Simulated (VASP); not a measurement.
# ScCl (F-43m) in VASP: single point with HSE06

Aim: the single point of ScCl with HSE06.

Everything below comes from runs of VASP 6.6.1. Logs are shortened: lines on timing, memory, paths and dates and some standing lists are left out, and cuts for length are marked.

## Step 1: The cell of the first run

Symmetry: F-43m, No. 216, cubic system. Conventional cell: a = 5.574 Å, b = 5.574 Å, c = 5.574 Å, α = 90.00°, β = 90.00°, γ = 90.00°. Sc (site symmetry -43m) has 4 Cl at 2.41 Å within 3.2 Å. Cl (site symmetry -43m) has 4 Sc at 2.41 Å within 3.2 Å.

## Step 2: Single point, HSE06

File POSCAR:

```
ScCl
1.0
    0.0000000000      2.7871476200      2.7871476200
    2.7871476200      0.0000000000      2.7871476200
    2.7871476200      2.7871476200      0.0000000000
Sc Cl
1 1
Direct
    0.0000000000      0.0000000000      0.0000000000
    0.2500000000      0.2500000000      0.2500000000
```

File INCAR.step1:

```
PREC = Accurate
ENCUT = 520
EDIFF = 1E-5
ISMEAR = -1
SIGMA = 0.1
LREAL = F
LASPH = T
NELM = 80
ALGO = Normal
ISIF = 2
LWAVE = T
NBANDS = 16
GGA = PE
KPAR = 4
```

File INCAR.step2:

```
PREC = Accurate
ENCUT = 520
EDIFF = 1E-7
ISMEAR = -1
SIGMA = 0.1
LREAL = F
LASPH = T
NELM = 80
ALGO = Normal
ISIF = 2
LWAVE = F
LCHARG = T
GGA = PE
LHFCALC = T
HFSCREEN = 0.2079
PRECFOCK = Normal
LVHAR = T
NBANDS = 16
ISTART = 1
KPAR = 4
```

File KPOINTS:

```
regular mesh
0
Gamma
  7 7 7
```

Potentials or basis: VASP PAW PBE potentials, release 64 (Sc_sv, Cl).

The run is started by

```bash
$ cat potpaw_PBE.64/Sc_sv/POTCAR potpaw_PBE.64/Cl/POTCAR > POTCAR
$ cp INCAR.step1 INCAR
$ mpirun -np 4 vasp_std > vasp.out
$ cp INCAR.step2 INCAR
$ mpirun -np 4 vasp_std > vasp.out
```

OUTCAR:

```text
PREC = Accurate
   ENCUT = 520
   EDIFF = 1E-7
   ISMEAR = -1
   LREAL = F
   LASPH = T
   NELM = 80
   ISIF = 2
   GGA = PE
   LHFCALC = T
   HFSCREEN = 0.2079
   PRECFOCK = Normal
   ISTART = 1

 ion  position               nearest neighbor table
   1  0.000  0.000  0.000-   2 2.41   2 2.41   2 2.41   2 2.41
   2  0.250  0.250  0.250-   1 2.41   1 2.41   1 2.41   1 2.41

  LATTYP: Found a face centered cubic cell.
 ALAT       =     5.5742952400

  Lattice vectors:

 A1 = (   0.0000000000,   2.7871476200,   2.7871476200)
 A2 = (   2.7871476200,   0.0000000000,   2.7871476200)
 A3 = (   2.7871476200,   2.7871476200,   0.0000000000)

Analysis of symmetry for initial positions (statically):
=====================================================================
 Subroutine PRICEL returns:
 Original cell was already a primitive cell.

 Routine SETGRP: Setting up the symmetry group for a
 face centered cubic supercell.

 Subroutine GETGRP returns: Found 24 space group operations
 (whereof 24 operations were pure point group operations)
 out of a pool of 48 trial point group operations.

The static configuration has the point symmetry T_d .

Analysis of symmetry for dynamics (positions and initial velocities):
=====================================================================
 Subroutine PRICEL returns:
 Original cell was already a primitive cell.

 Routine SETGRP: Setting up the symmetry group for a
 face centered cubic supercell.

 Subroutine GETGRP returns: Found 24 space group operations
 (whereof 24 operations were pure point group operations)
 out of a pool of 48 trial point group operations.

The dynamic configuration has the point symmetry T_d .

 Subroutine INISYM returns: Found 24 space group operations
 (whereof 24 operations are pure point group operations),
 and found     1 'primitive' translations

----------------------------------------------------------------------------------------

                                     Primitive cell

  volume of cell :      43.3022

  direct lattice vectors                    reciprocal lattice vectors
     0.000000000  2.787147620  2.787147620    -0.179394875  0.179394875  0.179394875
     2.787147620  0.000000000  2.787147620     0.179394875 -0.179394875  0.179394875
     2.787147620  2.787147620  0.000000000     0.179394875  0.179394875 -0.179394875

  length of vectors
     3.941621965  3.941621965  3.941621965     0.310721039  0.310721039  0.310721039

  position of ions in fractional coordinates (direct lattice)
     0.000000000  0.000000000  0.000000000
     0.250000000  0.250000000  0.250000000

  ion indices of the primitive-cell ions
   primitive index   ion index
                 1           1
                 2           2

----------------------------------------------------------------------------------------

 KPOINTS: regular mesh

Automatic generation of k-mesh.
 Grid dimensions read from file:
 generate k-points for:    7    7    7

 Generating k-lattice:

  Cartesian coordinates                     Fractional coordinates (reciprocal lattice)
    -0.025627839  0.025627839  0.025627839     0.142857143  0.000000000  0.000000000
     0.025627839 -0.025627839  0.025627839     0.000000000  0.142857143  0.000000000
     0.025627839  0.025627839 -0.025627839     0.000000000  0.000000000  0.142857143

  Length of vectors
     0.044388720  0.044388720  0.044388720

  Shift w.r.t. Gamma in fractional coordinates (k-lattice)
     0.000000000  0.000000000  0.000000000

 Subroutine IBZKPT returns following result:
 ===========================================

 Found     20 irreducible k-points:

 Following reciprocal coordinates:
            Coordinates               Weight
  0.000000  0.000000  0.000000      1.000000
  0.142857  0.000000  0.000000      8.000000
  0.285714  0.000000  0.000000      8.000000
  0.428571  0.000000  0.000000      8.000000
  0.142857  0.142857  0.000000      6.000000
  0.285714  0.142857  0.000000     24.000000
[... 12 lines left out ...]
 -0.428571  0.428571  0.142857     24.000000
 -0.285714  0.428571  0.142857     24.000000
   k-points           NKPTS =     20   k-points in BZ     NKDIM =    343   number of bands    NBANDS=     16
   number of dos      NEDOS =    301   number of ions     NIONS =      2
   total plane-waves  NPLWV =  27000
   dimension x,y,z NGX =    30 NGY =   30 NGZ =   30
   dimension x,y,z NGXF=    60 NGYF=   60 NGZF=   60
   ions per type =               1   1
   NGX,Y,Z   is equivalent  to a cutoff of  12.65, 12.65, 12.65 a.u.
   NGXF,Y,Z  is equivalent  to a cutoff of  25.31, 25.31, 25.31 a.u.
 SYSTEM =  unknown system
   PREC   = accura    normal or accurate (medium, high low for compatibility)
   ISTART =      1    job   : 0-new  1-cont  2-samecut
   ICHARG =      0    charge: 1-file 2-atom 10-const
   ISPIN  =      1    spin polarized calculation?
   LNONCOLLINEAR =      F non collinear calculations
   LSORBIT =      F    spin-orbit coupling
   LASPH  =      T    aspherical Exc in radial PAW
   ENCUT  =  520.0 eV  38.22 Ry    6.18 a.u.   7.33  7.33  7.33*2*pi/ulx,y,z
   NELM   =     80;   NELMIN=  2; NELMDL=  0     # of ELM steps
   EDIFF  = 0.1E-06   stopping-criterion for ELM
   LREAL  =      F    real-space projection
   EDIFFG = 0.1E-05   stopping-criterion for IOM
   NSW    =      0    number of steps for IOM
   IBRION =     -1    ionic relax: 0-MD 1-quasi-New 2-CG
   NFREE  =      0    steps in history (QN), initial steepest desc. (CG)
   ISIF   =      2    stress and relaxation
   ISYM   =      3    0-nonsym 1-usesym 2-fastsym
   POTIM  = 0.5000    time-step for ionic-motion
   TEBEG  =    0.0;   TEEND  =   0.0 temperature during run
   PSTRESS=    0.0 pullay stress
   NELECT =      18.0000    total number of electrons
   NUPDOWN=      -1.0000    fix difference up-down
   EMIN   =  10.00;   EMAX   =-10.00  energy-range for DOS
   EFERMI =   0.00;   METHOD = LEGACY
   ISMEAR =    -1;   SIGMA  =   0.10  broadening in eV -4-tet -1-fermi 0-gaus
   EFERMI_NEDOS =   21; number of points for ismear=-14 and -15
   IALGO  =     38    algorithm
   IMIX   =      1    mixing-type and parameters
     AMIX     =   0.40;   BMIX     =  1.00
     AMIX_MAG =   1.60;   BMIX_MAG =  1.00
  volume/ion in A,a.u.               =      21.65       146.11
  Fermi-wavevector in a.u.,A,eV,Ry     =   1.221788  2.308844 20.310298  1.492765
  Thomas-Fermi vector in A             =   2.356957
   LORBIT       =      0    0 simple, 1 ext, 2 COOP (PROOUT), +10 PAW based schemes
   GGA     = PE    functional components
   LHFCALC =     T    Hartree Fock is set to
   PRECFOCK=normal    Normal, Fast or Accurate (Low or Medium for compatibility)
   ENCUT4O =  -1.0   cutoff for four orbital integrals eV
   NKREDX  =     1    reduce k-point grid by
   NKREDY  =     1    reduce k-point grid by
   NKREDZ  =     1    reduce k-point grid by
   AEXX    =    0.2500 exact exchange contribution
   HFSCREEN=    0.2079 screening length (either q_TF or 0.3 A-1)
   HFSCREENC=   0.2079 screening length for correlation (either q_TF or 0.3 A-1)
   ENCUTFOCK=  -1.0 apply spherical cutoff to Coloumb kernel
   IVDW    =     0    specifies the selected vdW correction
   LEPSILON=     F    determine dielectric tensor
   LRPA    =     F    only Hartree local field effects (RPA)
 non-spin polarized calculation
  energy-cutoff  :      520.00
  volume of cell :       43.30
 maximum number of plane-waves:      1211
 NGX is ok and might be reduce to    30
  NGX = 24; NGY = 24; NGZ = 24

 number of electron      18.0000004 magnetization

 Free energy of the ion-electron system (eV)
  ---------------------------------------------------
  ext. energy  EPLUGINS =         0.00000000
  ---------------------------------------------------
  free energy    TOTEN  =       -11.53874008 eV

  energy without entropy =      -11.48352120  energy(sigma->0) =      -11.51113064

 E-fermi :   6.3372     XC(G=0):  -8.0390

 val. band max:        6.2461703492   @ k =  -0.2857   0.1429   0.0000
 cond. band min:       6.4045708695   @ k =  -0.2857   0.4286   0.1429
 fundamental gap:      0.1584005202
 Fermi energy:         6.3371638110

 k-point     1 :       0.0000    0.0000    0.0000
  band No.  band energies     occupation
      1     -48.8139      2.00000
      2     -25.9404      2.00000
      3     -25.9404      2.00000
      4     -25.9404      2.00000
      5     -15.5258      2.00000
      6      -2.5155      2.00000
[... 8 lines left out ...]
     15      13.0709      0.00000
     16      13.0709      0.00000

 k-point     2 :       0.1429    0.0000    0.0000
  band No.  band energies     occupation
      1     -48.8121      2.00000
      2     -25.9710      2.00000
      3     -25.9435      2.00000
      4     -25.9435      2.00000
      5     -15.4420      2.00000
      6      -2.7580      2.00000
[... 8 lines left out ...]
     15      12.1996      0.00000
     16      13.2301      0.00000

 k-point     3 :       0.2857    0.0000    0.0000
  band No.  band energies     occupation
      1     -48.8081      2.00000
      2     -26.0386      2.00000
      3     -25.9505      2.00000
      4     -25.9505      2.00000
      5     -15.2560      2.00000
      6      -3.1614      2.00000
[... 8 lines left out ...]
     15      11.0414      0.00000
     16      13.7636      0.00000

 k-point     4 :       0.4286    0.0000    0.0000
  band No.  band energies     occupation
      1     -48.8049      2.00000
      2     -26.0915      2.00000
      3     -25.9562      2.00000
      4     -25.9562      2.00000
      5     -15.1096      2.00000
      6      -3.3830      2.00000
[... 8 lines left out ...]
     15      11.6202      0.00000
     16      14.1875      0.00000

 k-point     5 :       0.1429    0.1429    0.0000
  band No.  band energies     occupation
      1     -48.8116      2.00000
      2     -25.9732      2.00000
      3     -25.9485      2.00000
      4     -25.9485      2.00000
      5     -15.4142      2.00000
      6      -2.8233      2.00000
[... 8 lines left out ...]
     15      12.4216      0.00000
     16      13.1786      0.00000

 k-point     6 :       0.2857    0.1429    0.0000
  band No.  band energies     occupation
      1     -48.8083      2.00000
      2     -26.0237      2.00000
      3     -25.9567      2.00000
      4     -25.9565      2.00000
      5     -15.2628      2.00000
      6      -3.1142      2.00000
[... 8 lines left out ...]
     15      11.8656      0.00000
     16      13.2868      0.00000
[... 191 lines left out ...]
 k-point    17 :       0.4286    0.2857    0.1429
  band No.  band energies     occupation
      1     -48.8053      2.00000
      2     -26.0568      2.00000
      3     -25.9798      2.00000
      4     -25.9609      2.00000
      5     -15.1258      2.00000
      6      -3.2212      2.00000
[... 8 lines left out ...]
     15      12.2145      0.00000
     16      12.8152      0.00000

 k-point    18 :      -0.4286    0.2857    0.1429
  band No.  band energies     occupation
      1     -48.8029      2.00000
      2     -26.0804      2.00000
      3     -25.9968      2.00000
      4     -25.9684      2.00000
      5     -15.0179      2.00000
      6      -3.1500      2.00000
[... 8 lines left out ...]
     15      12.1671      0.00000
     16      13.2175      0.00000

 k-point    19 :      -0.4286    0.4286    0.1429
  band No.  band energies     occupation
      1     -48.8018      2.00000
      2     -26.0906      2.00000
      3     -25.9961      2.00000
      4     -25.9805      2.00000
      5     -14.9702      2.00000
      6      -3.3081      2.00000
[... 8 lines left out ...]
     15      13.0294      0.00000
     16      13.2090      0.00000

 k-point    20 :      -0.2857    0.4286    0.1429
  band No.  band energies     occupation
      1     -48.8015      2.00000
      2     -26.0821      2.00000
      3     -26.0115      2.00000
      4     -25.9788      2.00000
      5     -14.9586      2.00000
      6      -3.0350      2.00000
[... 8 lines left out ...]
     15      12.3221      0.00000
     16      13.2375      0.00000

------------------------ aborting loop because EDIFF is reached ----------------------------------------

  FORCE on cell =-STRESS in cart. coord.  units (eV):
  Direction    XX          YY          ZZ          XY          YZ          ZX
  --------------------------------------------------------------------------------------
  -------------------------------------------------------------------------------------
  Total        2.4442601      2.4442601      2.4442601      0.0000000      0.0000000     -0.0000000
  in kB       90.4374029     90.4374029     90.4374029      0.0000000      0.0000000     -0.0000000
  external PRESSURE =      90.4374029 kB  Pullay stress =       0.0000000 kB

 VOLUME and BASIS-vectors are now :
 -----------------------------------------------------------------------------
  energy-cutoff  :      520.00
  volume of cell :       43.30
      direct lattice vectors                 reciprocal lattice vectors
     0.000000000  2.787147620  2.787147620    -0.179394875  0.179394875  0.179394875
     2.787147620  0.000000000  2.787147620     0.179394875 -0.179394875  0.179394875
     2.787147620  2.787147620  0.000000000     0.179394875  0.179394875 -0.179394875

 POSITION                                       TOTAL-FORCE (eV/Angst)
 -----------------------------------------------------------------------------------
      0.00000      0.00000      0.00000         0.000000      0.000000      0.000000
      1.39357      1.39357      1.39357        -0.000000     -0.000000     -0.000000
 -----------------------------------------------------------------------------------
    total drift:                               -0.000012      0.000001     -0.000005

  FREE ENERGIE OF THE ION-ELECTRON SYSTEM (eV)
  ---------------------------------------------------
  free  energy   TOTEN  =       -11.5387400783 eV

  energy  without entropy=      -11.4835212027  energy(sigma->0) =      -11.51113064
```

Wall time 16 min (4 MPI ranks of Intel Xeon 6975P-C (Granite Rapids), shared host); peak memory 0.28 GiB.

Results:

```yaml
Free_energy: -11.5387 eV
Pressure: 9.0 GPa
Band_gap_on_the_k_mesh: zero (bands 9 and 10 overlap by 0.07 eV)
```

Levels at points of the mesh, in eV from the Fermi level:
```tsv
k point	band 6	band 7	band 8	band 9	band 10	band 11	band 12	band 13
(0.00, 0.00, 0.00)	-8.85	-8.85	-8.85	-1.55	0.89	0.89	3.23	3.23
```

Caveat: the cell stands under pressure; the PAW data sets were made with another functional, which shifts forces and pressure a little.
